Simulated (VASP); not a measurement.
Calculation: optB88-vdW, VASP's PBE PAW potentials (set 64) (plane waves; VASP).

A VASP calculation is set up with these files.

POSCAR:
```
NbN
3.0644350
  0.0000000000   0.7071067298   0.7071067298
  0.7071067298   0.0000000000   0.7071067298
  0.7071067298   0.7071067298   0.0000000000
Nb N
1 1
direct
  0.0000000000   0.0000000000   0.0000000000
  0.5000000000   0.5000000000   0.5000000000
```

### KPOINTS
```
Automatic mesh
0
G
14 14 14
```

**INCAR**
```
# general
SYSTEM   = NbN
PREC     = Accurate
ENCUT    = 520   # plane-wave cut-off (eV)
LREAL    = .FALSE.   # projection in real space or not
LASPH    = .TRUE.   # aspherical one-centre terms

# electronic loop
EDIFF    = 1E-7
NELM     = 100
ALGO     = Normal
LMAXMIX  = 4

# smearing
ISMEAR   = 1   # Methfessel-Paxton
SIGMA    = 0.1   # width (eV)

# functional
GGA      = BO
LUSE_VDW = .TRUE.
AGGAC    = 0.0
PARAM1   = 0.1833333333
PARAM2   = 0.22

# ions
ISIF     = 2   # forces and stress, cell fixed

# output
LWAVE    = .FALSE.
LCHARG   = .FALSE.
```

POTCAR, in this order: Nb_sv N (PBE.64 set). Program: vasp_std.

Output

OSZICAR:
```
       N       E                     dE             d eps       ncg     rms          rms(c)
DAV:   1     0.179871733622E+03    0.17987E+03   -0.10511E+04  2704   0.147E+03
DAV:   2    -0.931138216992E+01   -0.18918E+03   -0.18248E+03  3132   0.513E+02
DAV:   3    -0.194364158826E+02   -0.10125E+02   -0.97695E+01  3889   0.101E+02
DAV:   4    -0.199968569878E+02   -0.56044E+00   -0.55629E+00  3920   0.235E+01
DAV:   5    -0.200135775713E+02   -0.16721E-01   -0.16710E-01  4127   0.328E+00    0.137E+01
DAV:   6    -0.164290895646E+02    0.35845E+01   -0.16500E+01  4265   0.400E+01    0.469E+00
DAV:   7    -0.163056333088E+02    0.12346E+00   -0.80438E-01  3946   0.106E+01    0.297E+00
DAV:   8    -0.163020172695E+02    0.36160E-02   -0.16543E-01  3756   0.446E+00    0.115E+00
DAV:   9    -0.162965180820E+02    0.54992E-02   -0.34261E-02  3696   0.188E+00    0.403E-01
DAV:  10    -0.162970093693E+02   -0.49129E-03   -0.19236E-03  4127   0.597E-01    0.225E-01
DAV:  11    -0.162968517552E+02    0.15761E-03   -0.87355E-04  3368   0.304E-01    0.414E-02
DAV:  12    -0.162968495850E+02    0.21703E-05   -0.41589E-05  3563   0.839E-02    0.619E-03
DAV:  13    -0.162968496048E+02   -0.19824E-07   -0.20733E-06  4508   0.197E-02    0.377E-03
DAV:  14    -0.162968495737E+02    0.31131E-07   -0.76381E-08  2060   0.386E-03
   1 F= -.16296850E+02 E0= -.16296637E+02  d E =-.636697E-03
```

**OUTCAR**
```
------------------------ aborting loop because EDIFF is reached ----------------------------------------
  FORCE on cell =-STRESS in cart. coord.  units (eV):
  Direction    XX          YY          ZZ          XY          YZ          ZX
  --------------------------------------------------------------------------------------
  Total        2.7960098      2.7960098      2.7960098     -0.0000000      0.0000000     -0.0000000
  in kB      220.1471744    220.1471744    220.1471744     -0.0000000      0.0000000     -0.0000000
  external PRESSURE =     220.1471744 kB  Pullay stress =       0.0000000 kB
  volume of cell :       20.35
      direct lattice vectors                 reciprocal lattice vectors
     0.000000000  2.166882612  2.166882612    -0.230746233  0.230746233  0.230746233
     2.166882612  0.000000000  2.166882612     0.230746233 -0.230746233  0.230746233
     2.166882612  2.166882612  0.000000000     0.230746233  0.230746233 -0.230746233
  FREE ENERGIE OF THE ION-ELECTRON SYSTEM (eV)
  ---------------------------------------------------
  free  energy   TOTEN  =       -16.2968495737 eV

  energy  without entropy=      -16.2962128763  energy(sigma->0) =      -16.29663734
```
(Selected blocks of OUTCAR.)

File OUTCAR:
```
 val. band max:       14.5230847643   @ k =  -0.2857   0.3571   0.1429

 cond. band min:      14.5443336410   @ k =   0.0714   0.0714   0.0000


 Fermi energy:        14.5306120642

 k-point     1 :       0.0000    0.0000    0.0000
  band No.  band energies     occupation
      1     -41.8784      2.00000
      2     -17.4862      2.00000
      3     -17.4862      2.00000
      4     -17.4862      2.00000
      5      -3.2288      2.00000
      6      11.1061      2.00000
      7      11.1061      2.00000
      8      11.1061      2.00000
      9      12.4665      2.00000
     10      12.4665      2.00000
     11      12.4665      2.00000
     12      14.4679      1.86333
     13      14.4679      1.86332

 k-point     2 :       0.0714    0.0000    0.0000
  band No.  band energies     occupation
      1     -41.8705      2.00000
      2     -17.5516      2.00000
      3     -17.4913      2.00000
      4     -17.4913      2.00000
      5      -3.1085      2.00000
      6      10.5066      2.00000
      7      10.6327      2.00000
      8      10.6327      2.00000
      9      12.6622      2.00000
     10      12.6622      2.00000
     11      12.7993      2.00000
     12      15.0046     -0.00000
     13      15.0046     -0.00000

 k-point     3 :       0.1429    0.0000    0.0000
  band No.  band energies     occupation
      1     -41.8484      2.00000
      2     -17.7312      2.00000
      3     -17.5058      2.00000
      4     -17.5058      2.00000
      5      -2.7692      2.00000
      6       9.3864      2.00000
      7       9.7618      2.00000
      8       9.7618      2.00000
      9      13.0890      2.00000
     10      13.0890      2.00000
     11      13.2769      2.00000
     12      16.2045     -0.00000
     13      16.2045     -0.00000

 k-point     4 :       0.2143    0.0000    0.0000
  band No.  band energies     occupation
      1     -41.8162      2.00000
      2     -17.9816      2.00000
      3     -17.5267      2.00000
...
```

The compound is NbN in the rock salt structure, the cubic δ form, which competes with hexagonal ones. This cell is one point of a volume scan, at 0.94 of the reference volume. VASP warned that the highest band is occupied, so more bands are needed.
